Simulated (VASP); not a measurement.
These are PBEsol GGA, VASP's PBE PAW potentials (set 64) (plane waves; VASP) values and carry that method's errors.

The input files of a VASP run:

### INCAR
```
ALGO = Normal   # blocked Davidson
GGA = PS   # PBEsol
IBRION = 2   # conjugate gradients
ENCUT = 480   # plane-wave cut-off (eV)
PREC = Accurate
EDIFF = 1E-7   # SCF stop (eV)
LMAXMIX = 6   # l cut-off of mixed one-centre charges
NELM = 100   # most electronic steps
ISIF = 3   # ions, shape and volume
LREAL = .FALSE.   # projection in real space or not
LWAVE = .FALSE.
LCHARG = .FALSE.
SIGMA = 0.1
EDIFFG = -0.01   # ionic stop
ISMEAR = 1
SYSTEM = Dy
NSW = 40
PSTRESS = 300
LASPH = .TRUE.   # aspherical one-centre terms
```

KPOINTS:
```
Automatic mesh
0
Gamma
12 12 6
0 0 0
```

File POSCAR:
```
Dy
1
    1.7766706341    -3.0772836131     0.0000000000
    1.7766706341     3.0772836131     0.0000000000
    0.0000000000     0.0000000000     5.5068028363
Dy
2
Direct
  0.3333330000   0.6666670000   0.2500000000
  0.6666670000   0.3333330000   0.7500000000
```

POTCAR, in this order: Dy_3 (PBE.64 set). Program: vasp_std.

The resulting files:

OSZICAR:
```
...
DAV:   7    -0.886607541036E+01    0.12491E-03   -0.27741E-04  2492   0.170E-01    0.223E-02
DAV:   8    -0.886607616599E+01   -0.75564E-06   -0.19131E-05  2498   0.470E-02    0.869E-03
DAV:   9    -0.886607664632E+01   -0.48033E-06   -0.65912E-07  2426   0.709E-03    0.243E-03
DAV:  10    -0.886607656229E+01    0.84031E-07   -0.32794E-08  1258   0.210E-03
   3 F= -.85250844E+00 E0= -.85222406E+00  d E =-.219867E+01
       N       E                     dE             d eps       ncg     rms          rms(c)
DAV:   1    -0.872172536373E+01    0.14435E+00   -0.76454E-01  1976   0.792E+00    0.133E+00
DAV:   2    -0.869421119474E+01    0.27514E-01   -0.74115E-02  2381   0.295E+00    0.658E-01
DAV:   3    -0.868048077623E+01    0.13730E-01   -0.32277E-02  2921   0.179E+00    0.232E-01
DAV:   4    -0.868060335433E+01   -0.12258E-03   -0.13900E-03  2436   0.301E-01    0.180E-01
DAV:   5    -0.868063380881E+01   -0.30454E-04   -0.19571E-04  2192   0.117E-01    0.218E-02
DAV:   6    -0.868062785234E+01    0.59565E-05   -0.22222E-05  2996   0.492E-02    0.188E-02
DAV:   7    -0.868062519221E+01    0.26601E-05   -0.28447E-06  2476   0.157E-02    0.201E-03
DAV:   8    -0.868062527458E+01   -0.82365E-07   -0.13542E-07  1443   0.409E-03
   4 F= -.87752152E+00 E0= -.87702729E+00  d E =-.222368E+01
       N       E                     dE             d eps       ncg     rms          rms(c)
DAV:   1    -0.857802149738E+01    0.10260E+00   -0.26079E-01  1976   0.465E+00    0.770E-01
DAV:   2    -0.856866088711E+01    0.93606E-02   -0.25206E-02  2381   0.173E+00    0.387E-01
DAV:   3    -0.856397824925E+01    0.46826E-02   -0.10862E-02  2934   0.104E+00    0.131E-01
DAV:   4    -0.856402143859E+01   -0.43189E-04   -0.46785E-04  2431   0.174E-01    0.100E-01
DAV:   5    -0.856403614939E+01   -0.14711E-04   -0.62834E-05  2172   0.677E-02    0.128E-02
DAV:   6    -0.856403416813E+01    0.19813E-05   -0.77230E-06  2988   0.285E-02    0.104E-02
DAV:   7    -0.856403306674E+01    0.11014E-05   -0.80328E-07  2296   0.822E-03    0.100E-03
DAV:   8    -0.856403309798E+01   -0.31246E-07   -0.31238E-08  1038   0.211E-03
   5 F= -.88156274E+00 E0= -.88096301E+00  d E =-.222772E+01
       N       E                     dE             d eps       ncg     rms          rms(c)
DAV:   1    -0.850417390282E+01    0.59859E-01   -0.72054E-02  1976   0.246E+00    0.405E-01
DAV:   2    -0.850159213319E+01    0.25818E-02   -0.69391E-03  2376   0.913E-01    0.204E-01
DAV:   3    -0.850029980182E+01    0.12923E-02   -0.29767E-03  2934   0.549E-01    0.677E-02
DAV:   4    -0.850031257184E+01   -0.12770E-04   -0.12816E-04  2426   0.915E-02    0.515E-02
DAV:   5    -0.850031879014E+01   -0.62183E-05   -0.16912E-05  2192   0.354E-02    0.675E-03
DAV:   6    -0.850031823529E+01    0.55485E-06   -0.22160E-06  2975   0.152E-02    0.530E-03
DAV:   7    -0.850031777115E+01    0.46414E-06   -0.18511E-07  1271   0.412E-03    0.385E-04
DAV:   8    -0.850031778224E+01   -0.11086E-07   -0.21428E-08  1018   0.195E-03
   6 F= -.88055746E+00 E0= -.87992160E+00  d E =-.222672E+01
       N       E                     dE             d eps       ncg     rms          rms(c)
DAV:   1    -0.853165676738E+01   -0.31339E-01   -0.17906E+00  1996   0.105E+01    0.902E-01
DAV:   2    -0.850853131309E+01    0.23125E-01   -0.49686E-02  2536   0.245E+00    0.705E-01
DAV:   3    -0.849818290354E+01    0.10348E-01   -0.13190E-02  2687   0.994E-01    0.327E-01
DAV:   4    -0.849817440639E+01    0.84971E-05   -0.15424E-03  2626   0.333E-01    0.139E-01
DAV:   5    -0.849817884532E+01   -0.44389E-05   -0.35033E-05  2598   0.518E-02    0.106E-02
DAV:   6    -0.849817800061E+01    0.84470E-06   -0.27811E-06  2617   0.136E-02    0.107E-02
DAV:   7    -0.849817795710E+01    0.43509E-07   -0.19353E-07  1519   0.444E-03
   7 F= -.89915599E+00 E0= -.89857622E+00  d E =-.185985E-01
       N       E                     dE             d eps       ncg     rms          rms(c)
DAV:   1    -0.859398717069E+01   -0.95809E-01   -0.64846E+00  1996   0.199E+01    0.171E+00
DAV:   2    -0.849592688111E+01    0.98060E-01   -0.18716E-01  2531   0.466E+00    0.121E+00
DAV:   3    -0.845432293733E+01    0.41604E-01   -0.54073E-02  2621   0.195E+00    0.578E-01
DAV:   4    -0.845438740133E+01   -0.64464E-04   -0.55818E-03  2631   0.640E-01    0.272E-01
DAV:   5    -0.845439040431E+01   -0.30030E-05   -0.13225E-04  2677   0.104E-01    0.418E-02
DAV:   6    -0.845438853540E+01    0.18689E-05   -0.99000E-06  2722   0.260E-02    0.145E-02
DAV:   7    -0.845438848565E+01    0.49750E-07   -0.48249E-07  2108   0.664E-03
   8 F= -.90473884E+00 E0= -.90446238E+00  d E =-.241814E-01
       N       E                     dE             d eps       ncg     rms          rms(c)
DAV:   1    -0.851566782799E+01   -0.61279E-01   -0.14955E+00  1976   0.957E+00    0.807E-01
DAV:   2    -0.849455752112E+01    0.21110E-01   -0.41164E-02  2561   0.224E+00    0.537E-01
DAV:   3    -0.848483070929E+01    0.97268E-02   -0.12024E-02  2665   0.950E-01    0.288E-01
DAV:   4    -0.848473705022E+01    0.93659E-04   -0.15017E-03  2810   0.334E-01    0.138E-01
DAV:   5    -0.848473678171E+01    0.26850E-06   -0.39393E-05  2614   0.552E-02    0.163E-02
DAV:   6    -0.848473602287E+01    0.75884E-06   -0.40952E-06  2672   0.167E-02    0.940E-03
DAV:   7    -0.848473597288E+01    0.49993E-07   -0.28656E-07  1709   0.496E-03
   9 F= -.90978475E+00 E0= -.90978012E+00  d E =-.292273E-01
       N       E                     dE             d eps       ncg     rms          rms(c)
DAV:   1    -0.848108695994E+01    0.36491E-02   -0.78174E-02  1976   0.219E+00    0.183E-01
DAV:   2    -0.848000500595E+01    0.10820E-02   -0.21643E-03  2541   0.514E-01    0.124E-01
DAV:   3    -0.847951541919E+01    0.48959E-03   -0.60347E-04  2652   0.213E-01    0.654E-02
DAV:   4    -0.847951162431E+01    0.37949E-05   -0.74740E-05  2730   0.745E-02    0.310E-02
DAV:   5    -0.847951195791E+01   -0.33360E-06   -0.20612E-06  2618   0.126E-02    0.352E-03
DAV:   6    -0.847951187234E+01    0.85575E-07   -0.17533E-07  1590   0.354E-03
  10 F= -.91009177E+00 E0= -.91019407E+00  d E =-.295343E-01
       N       E                     dE             d eps       ncg     rms          rms(c)
DAV:   1    -0.866804076212E+01   -0.18853E+00   -0.49296E-01  1976   0.641E+00    0.108E+00
DAV:   2    -0.865038631980E+01    0.17654E-01   -0.46657E-02  2326   0.236E+00    0.535E-01
DAV:   3    -0.864154974770E+01    0.88366E-02   -0.19811E-02  2919   0.141E+00    0.176E-01
DAV:   4    -0.864161409815E+01   -0.64350E-04   -0.89180E-04  2536   0.245E-01    0.136E-01
DAV:   5    -0.864161862829E+01   -0.45301E-05   -0.12052E-04  2172   0.928E-02    0.172E-02
DAV:   6    -0.864161343727E+01    0.51910E-05   -0.16546E-05  3002   0.416E-02    0.132E-02
DAV:   7    -0.864161379072E+01   -0.35345E-06   -0.17847E-06  2471   0.123E-02    0.150E-03
DAV:   8    -0.864161376264E+01    0.28075E-07   -0.66896E-08  1053   0.305E-03
  11 F= -.90835085E+00 E0= -.90814392E+00  d E =0.174092E-02
       N       E                     dE             d eps       ncg     rms          rms(c)
DAV:   1    -0.855261175876E+01    0.89002E-01   -0.18873E-01  1976   0.397E+00    0.667E-01
DAV:   2    -0.854578771646E+01    0.68240E-02   -0.18270E-02  2341   0.147E+00    0.333E-01
DAV:   3    -0.854237959404E+01    0.34081E-02   -0.79270E-03  2929   0.895E-01    0.115E-01
DAV:   4    -0.854241235331E+01   -0.32759E-04   -0.33886E-04  2441   0.147E-01    0.882E-02
DAV:   5    -0.854242500620E+01   -0.12653E-04   -0.49552E-05  2212   0.592E-02    0.118E-02
DAV:   6    -0.854242291337E+01    0.20928E-05   -0.61637E-06  2996   0.256E-02    0.921E-03
DAV:   7    -0.854242190383E+01    0.10095E-05   -0.83389E-07  2171   0.851E-03    0.916E-04
DAV:   8    -0.854242194039E+01   -0.36562E-07   -0.34924E-08  1033   0.216E-03
  12 F= -.91119889E+00 E0= -.91119117E+00  d E =-.110711E-02
```

File OUTCAR:
```
------------------------ aborting loop because EDIFF is reached ----------------------------------------
  FORCE on cell =-STRESS in cart. coord.  units (eV):
  Direction    XX          YY          ZZ          XY          YZ          ZX
  --------------------------------------------------------------------------------------
  Total        7.6354015      7.6353996      7.6265215      0.0000000      0.0000000     -0.0000000
  in kB      300.1642647    300.1641898    299.8151711      0.0000000      0.0000000     -0.0000000
  external PRESSURE =       0.0478752 kB  Pullay stress =     300.0000000 kB
  volume of cell :       40.76
      direct lattice vectors                 reciprocal lattice vectors
     1.528914402 -2.648157094  0.000000000     0.327029427 -0.188810551 -0.000000000
     1.528914402  2.648157094 -0.000000000     0.327029427  0.188810551  0.000000000
     0.000000000 -0.000000000  5.032995748    -0.000000000  0.000000000  0.198688823
 POSITION                                       TOTAL-FORCE (eV/Angst)
 -----------------------------------------------------------------------------------
      1.52891      0.88272      1.25825         0.000000     -0.000000     -0.000000
      1.52891     -0.88272      3.77475        -0.000000      0.000000      0.000000
 -----------------------------------------------------------------------------------
    total drift:                                0.000001      0.000060     -0.000010
  FREE ENERGIE OF THE ION-ELECTRON SYSTEM (eV)
  ---------------------------------------------------
  free  energy   TOTEN  =        -8.5424219404 eV

  energy  without entropy=       -8.5423987907  energy(sigma->0) =       -8.54241422
  enthalpy is  TOTEN    =        -0.9111988858 eV   P V=        7.6312230546

 reached required accuracy - stopping structural energy minimisation
```
(Selected blocks of OUTCAR.)

**CONTCAR**
```
Dy
   1.00000000000000
     1.5289144018322911   -2.6481570938639427    0.0000000000000000
     1.5289144018322911    2.6481570938639427   -0.0000000000000000
     0.0000000000000000   -0.0000000000000000    5.0329957483556349
  Dy
     2
Direct
     0.3333330000000032    0.6666669999999968    0.2500000000000000
     0.6666669999999968    0.3333330000000032    0.7500000000000000
```

The 4f electrons are frozen in the core of the lanthanide potential, so 4f levels and their magnetism are missing. Energy and stress use the plane-wave basis of the starting cell.

The crystal is elemental Dy, a metal, in the hcp structure. This run relaxes it under an external pressure of 30 GPa, where real Dy has already left hcp for other close-packed stackings, so this is a hypothetical compressed hcp phase. Symmetry was kept, so distortions that lower it aren't found.
